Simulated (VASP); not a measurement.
These are PBEsol GGA, VASP's PBE PAW potentials (set 64) (plane waves; VASP) values and carry that method's errors.

Input for VASP

### POSCAR
```
SnS2
1
    1.8250000000    -3.1609930000     0.0000000000
    1.8250000000     3.1609930000     0.0000000000
    0.0000000000     0.0000000000     5.9000000000
Sn S
1 2
Direct
  0.0000000000   0.0000000000   0.0000000000
  0.3333330000   0.6666670000   0.2500000000
  0.6666670000   0.3333330000   0.7500000000
```

### INCAR
```
NSW = 60   # most ionic steps
LWAVE = .FALSE.
GGA = PS   # PBEsol
ALGO = Normal
ISIF = 3   # ions, shape and volume
EDIFF = 1E-6
EDIFFG = -0.01
LMAXMIX = 4   # l cut-off of mixed one-centre charges
SIGMA = 0.05   # width (eV)
LCHARG = .FALSE.
ENCUT = 520
SYSTEM = SnS2
PREC = Accurate
IBRION = 2   # conjugate gradients
NELM = 100   # most electronic steps
LREAL = .FALSE.   # projection in real space or not
LASPH = .TRUE.   # aspherical one-centre terms
ISMEAR = 0   # Gaussian
```

**KPOINTS**
```
Regular mesh
0
gamma
8 8 4
0 0 0
```

POTCAR, in this order: Sn_d S (PBE.64 set). Program: vasp_std.

The run wrote:

**OSZICAR**
```
...
DAV:   3    -0.142691658161E+02    0.17509E-04   -0.33911E-05  1520   0.861E-02    0.129E-02
DAV:   4    -0.142691624941E+02    0.33220E-05   -0.83774E-06  1787   0.354E-02    0.468E-03
DAV:   5    -0.142691618745E+02    0.61957E-06   -0.45302E-07   658   0.773E-03
   4 F= -.14269162E+02 E0= -.14269162E+02  d E =-.105504E-03
       N       E                     dE             d eps       ncg     rms          rms(c)
DAV:   1    -0.142700144129E+02   -0.85192E-03   -0.51225E-02  1347   0.225E+00    0.164E-01
DAV:   2    -0.142696344195E+02    0.37999E-03   -0.29216E-03  1462   0.653E-01    0.830E-02
DAV:   3    -0.142694766439E+02    0.15778E-03   -0.30136E-04  1513   0.255E-01    0.393E-02
DAV:   4    -0.142694490471E+02    0.27597E-04   -0.75478E-05  1813   0.108E-01    0.136E-02
DAV:   5    -0.142694462033E+02    0.28437E-05   -0.63101E-06  1562   0.238E-02    0.473E-03
DAV:   6    -0.142694456679E+02    0.53545E-06   -0.35341E-07   681   0.650E-03
   5 F= -.14269446E+02 E0= -.14269446E+02  d E =-.389297E-03
       N       E                     dE             d eps       ncg     rms          rms(c)
DAV:   1    -0.142721270374E+02   -0.26808E-02   -0.20462E-01  1339   0.451E+00    0.329E-01
DAV:   2    -0.142706216302E+02    0.15054E-02   -0.11741E-02  1476   0.130E+00    0.166E-01
DAV:   3    -0.142699928533E+02    0.62878E-03   -0.11784E-03  1512   0.503E-01    0.799E-02
DAV:   4    -0.142698816036E+02    0.11125E-03   -0.31040E-04  1818   0.221E-01    0.268E-02
DAV:   5    -0.142698731470E+02    0.84566E-05   -0.26645E-05  1712   0.484E-02    0.914E-03
DAV:   6    -0.142698719489E+02    0.11980E-05   -0.14344E-06   945   0.124E-02    0.233E-03
DAV:   7    -0.142698717401E+02    0.20886E-06   -0.51592E-07   664   0.106E-02
   6 F= -.14269872E+02 E0= -.14269872E+02  d E =-.815369E-03
       N       E                     dE             d eps       ncg     rms          rms(c)
DAV:   1    -0.142790080803E+02   -0.91361E-02   -0.81599E-01  1331   0.904E+00    0.666E-01
DAV:   2    -0.142731618679E+02    0.58462E-02   -0.47306E-02  1476   0.258E+00    0.333E-01
DAV:   3    -0.142706787276E+02    0.24831E-02   -0.45001E-03  1509   0.974E-01    0.164E-01
DAV:   4    -0.142702012563E+02    0.47747E-03   -0.13216E-03  1792   0.462E-01    0.518E-02
DAV:   5    -0.142701739235E+02    0.27333E-04   -0.12187E-04  1681   0.102E-01    0.169E-02
DAV:   6    -0.142701717842E+02    0.21394E-05   -0.68436E-06  1585   0.231E-02    0.476E-03
DAV:   7    -0.142701714272E+02    0.35699E-06   -0.11614E-06   800   0.156E-02
   7 F= -.14270171E+02 E0= -.14270171E+02  d E =-.111506E-02
       N       E                     dE             d eps       ncg     rms          rms(c)
DAV:   1    -0.142719244260E+02   -0.17526E-02   -0.80044E-02  1338   0.277E+00    0.234E-01
DAV:   2    -0.142708998899E+02    0.10245E-02   -0.52883E-03  1515   0.911E-01    0.126E-01
DAV:   3    -0.142704883768E+02    0.41151E-03   -0.78632E-04  1530   0.391E-01    0.607E-02
DAV:   4    -0.142704287894E+02    0.59587E-04   -0.13905E-04  1766   0.146E-01    0.199E-02
DAV:   5    -0.142704249529E+02    0.38366E-05   -0.17614E-05  1822   0.412E-02    0.927E-03
DAV:   6    -0.142704239235E+02    0.10293E-05   -0.20182E-06   975   0.157E-02    0.154E-03
DAV:   7    -0.142704238901E+02    0.33494E-07   -0.36471E-07   668   0.557E-03
   8 F= -.14270424E+02 E0= -.14270424E+02  d E =-.252463E-03
       N       E                     dE             d eps       ncg     rms          rms(c)
DAV:   1    -0.142817395501E+02   -0.11316E-01   -0.58942E-01  1338   0.755E+00    0.636E-01
DAV:   2    -0.142742543562E+02    0.74852E-02   -0.39023E-02  1540   0.239E+00    0.340E-01
DAV:   3    -0.142712340899E+02    0.30203E-02   -0.54934E-03  1481   0.100E+00    0.168E-01
DAV:   4    -0.142707770151E+02    0.45707E-03   -0.10627E-03  1780   0.404E-01    0.520E-02
DAV:   5    -0.142707555511E+02    0.21464E-04   -0.13423E-04  1840   0.114E-01    0.230E-02
DAV:   6    -0.142707525732E+02    0.29779E-05   -0.15116E-05  1549   0.418E-02    0.400E-03
DAV:   7    -0.142707527694E+02   -0.19621E-06   -0.18293E-06   969   0.122E-02
   9 F= -.14270753E+02 E0= -.14270753E+02  d E =-.581342E-03
       N       E                     dE             d eps       ncg     rms          rms(c)
DAV:   1    -0.142711108767E+02   -0.35830E-03   -0.18657E-02  1338   0.133E+00    0.112E-01
DAV:   2    -0.142708717906E+02    0.23909E-03   -0.12376E-03  1512   0.444E-01    0.605E-02
DAV:   3    -0.142707759240E+02    0.95867E-04   -0.18514E-04  1542   0.190E-01    0.293E-02
DAV:   4    -0.142707614453E+02    0.14479E-04   -0.32306E-05  1769   0.703E-02    0.963E-03
DAV:   5    -0.142707602531E+02    0.11922E-05   -0.40272E-06  1165   0.200E-02    0.460E-03
DAV:   6    -0.142707598121E+02    0.44106E-06   -0.59034E-07   726   0.854E-03
  10 F= -.14270760E+02 E0= -.14270760E+02  d E =-.588385E-03
       N       E                     dE             d eps       ncg     rms          rms(c)
DAV:   1    -0.142707701344E+02   -0.98813E-05   -0.55796E-04  1330   0.230E-01    0.198E-02
DAV:   2    -0.142707626487E+02    0.74857E-05   -0.36583E-05  1485   0.772E-02    0.103E-02
DAV:   3    -0.142707597498E+02    0.28990E-05   -0.55804E-06  1445   0.337E-02    0.490E-03
DAV:   4    -0.142707595463E+02    0.20344E-06   -0.70040E-07   606   0.121E-02
  11 F= -.14270760E+02 E0= -.14270760E+02  d E =-.588119E-03
       N       E                     dE             d eps       ncg     rms          rms(c)
DAV:   1    -0.142708168868E+02   -0.57137E-04   -0.31636E-03  1339   0.547E-01    0.465E-02
DAV:   2    -0.142707753289E+02    0.41558E-04   -0.20777E-04  1470   0.183E-01    0.247E-02
DAV:   3    -0.142707590391E+02    0.16290E-04   -0.31998E-05  1558   0.796E-02    0.118E-02
DAV:   4    -0.142707573480E+02    0.16911E-05   -0.53795E-06  1612   0.285E-02    0.405E-03
DAV:   5    -0.142707574723E+02   -0.12428E-06   -0.54393E-07   619   0.847E-03
  12 F= -.14270757E+02 E0= -.14270757E+02  d E =-.586045E-03
       N       E                     dE             d eps       ncg     rms          rms(c)
DAV:   1    -0.142707799078E+02   -0.22560E-04   -0.11050E-03  1331   0.320E-01    0.275E-02
DAV:   2    -0.142707662860E+02    0.13622E-04   -0.73293E-05  1483   0.109E-01    0.146E-02
DAV:   3    -0.142707605941E+02    0.56919E-05   -0.11125E-05  1507   0.470E-02    0.700E-03
DAV:   4    -0.142707594710E+02    0.11231E-05   -0.13692E-06   674   0.169E-02    0.190E-03
DAV:   5    -0.142707593161E+02    0.15490E-06   -0.66586E-07   601   0.907E-03
  13 F= -.14270759E+02 E0= -.14270759E+02  d E =-.587889E-03
       N       E                     dE             d eps       ncg     rms          rms(c)
DAV:   1    -0.142710278117E+02   -0.26834E-03   -0.80298E-03  1513   0.132E+00    0.112E-01
DAV:   2    -0.142708287871E+02    0.19902E-03   -0.58723E-04  1542   0.362E-01    0.466E-02
DAV:   3    -0.142707691223E+02    0.59665E-04   -0.16389E-04  1518   0.196E-01    0.150E-02
DAV:   4    -0.142707675739E+02    0.15483E-05   -0.14659E-05  1800   0.378E-02    0.606E-03
DAV:   5    -0.142707675147E+02    0.59277E-07   -0.79613E-07   717   0.170E-02
  14 F= -.14270768E+02 E0= -.14270768E+02  d E =-.819853E-05
       N       E                     dE             d eps       ncg     rms          rms(c)
DAV:   1    -0.142708219750E+02   -0.54401E-04   -0.14413E-03  1513   0.559E-01    0.479E-02
DAV:   2    -0.142707869116E+02    0.35063E-04   -0.10760E-04  1534   0.154E-01    0.199E-02
DAV:   3    -0.142707760031E+02    0.10909E-04   -0.29822E-05  1512   0.835E-02    0.630E-03
DAV:   4    -0.142707748440E+02    0.11591E-05   -0.19557E-06   647   0.159E-02    0.247E-03
DAV:   5    -0.142707743606E+02    0.48333E-06   -0.76320E-07   603   0.901E-03
  15 F= -.14270774E+02 E0= -.14270774E+02  d E =-.150445E-04
```

**OUTCAR**
```
------------------------ aborting loop because EDIFF is reached ----------------------------------------
  FORCE on cell =-STRESS in cart. coord.  units (eV):
  Direction    XX          YY          ZZ          XY          YZ          ZX
  --------------------------------------------------------------------------------------
  Total       -0.0063696     -0.0063696      0.0044567      0.0000000      0.0000000      0.0000000
  in kB       -0.1462415     -0.1462415      0.1023229      0.0000000      0.0000000      0.0000000
  external PRESSURE =      -0.0633867 kB  Pullay stress =       0.0000000 kB
  volume of cell :       69.78
      direct lattice vectors                 reciprocal lattice vectors
     1.825160872 -3.161271638 -0.000000000     0.273948454 -0.158164200  0.000000000
     1.825160872  3.161271638  0.000000000     0.273948454  0.158164200 -0.000000000
    -0.000000000  0.000000000  6.047270647     0.000000000 -0.000000000  0.165363857
  FREE ENERGIE OF THE ION-ELECTRON SYSTEM (eV)
  ---------------------------------------------------
  free  energy   TOTEN  =       -14.2707743606 eV

  energy  without entropy=      -14.2707743606  energy(sigma->0) =      -14.27077436

 reached required accuracy - stopping structural energy minimisation
```
(Selected blocks of OUTCAR.)

CONTCAR:
```
SnS2
   1.00000000000000
     1.8251608718147805   -3.1612716382105908   -0.0000000000000001
     1.8251608718147805    3.1612716382105908    0.0000000000000000
    -0.0000000000000001    0.0000000000000004    6.0472706469943516
  Sn              S
     1     2
Direct
     0.0000000000000000    0.0000000000000000    0.0000000000000000
     0.3333330000000032    0.6666669999999968    0.2436858669540012
     0.6666669999999968    0.3333330000000032    0.7563141330459988
```

**OUTCAR**
```
 val. band max:        4.2005405096   @ k =   0.1250   0.1250   0.0000

 cond. band min:       5.6789424158   @ k =   0.5000   0.0000   0.2500


 Fermi energy:         4.4677658091

 k-point     1 :       0.0000    0.0000    0.0000
  band No.  band energies     occupation
      1     -16.5303      2.00000
      2     -16.5303      2.00000
      3     -16.4870      2.00000
      4     -16.4587      2.00000
      5     -16.4587      2.00000
      6      -9.4621      2.00000
      7      -7.4484      2.00000
      8      -1.2867      2.00000
      9       3.6775      2.00000
     10       3.6775      2.00000
     11       3.9907      2.00000
     12       3.9907      2.00000
     13       4.1639      2.00000
     14       6.1805      0.00000
     15       7.8604      0.00000
     16       9.6513      0.00000
     17       9.6513      0.00000

 k-point     2 :       0.1250    0.0000    0.0000
  band No.  band energies     occupation
      1     -16.5402      2.00000
      2     -16.5211      2.00000
      3     -16.4799      2.00000
      4     -16.4648      2.00000
      5     -16.4579      2.00000
      6      -9.2862      2.00000
      7      -7.3250      2.00000
      8      -1.2541      2.00000
      9       2.3983      2.00000
     10       3.1708      2.00000
     11       3.3318      2.00000
     12       4.1658      2.00000
     13       4.1700      2.00000
     14       6.9610      0.00000
     15       8.5571      0.00000
     16       9.4150      0.00000
     17       9.9770      0.00000

 k-point     3 :       0.2500    0.0000    0.0000
  band No.  band energies     occupation
      1     -16.5681      2.00000
      2     -16.5043      2.00000
      3     -16.4818      2.00000
      4     -16.4566      2.00000
      5     -16.4503      2.00000
      6      -8.7802      2.00000
      7      -7.0297      2.00000
      8      -1.4094      2.00000
      9       0.8757      2.00000
     10       2.1562      2.00000
     11       2.4794      2.00000
...
```

Energy and stress use the plane-wave basis of the starting cell. Without a dispersion term in the relaxation, distances and binding between the weakly bound layers, chains or molecules are unreliable, and so is what depends on them. Unless said otherwise, spin-orbit coupling is left out, though it shifts the bands of the heavy elements here.

The compound is SnS2 in the 1T layered structure. This run relaxes it. Symmetry was kept, so distortions that lower it aren't found.
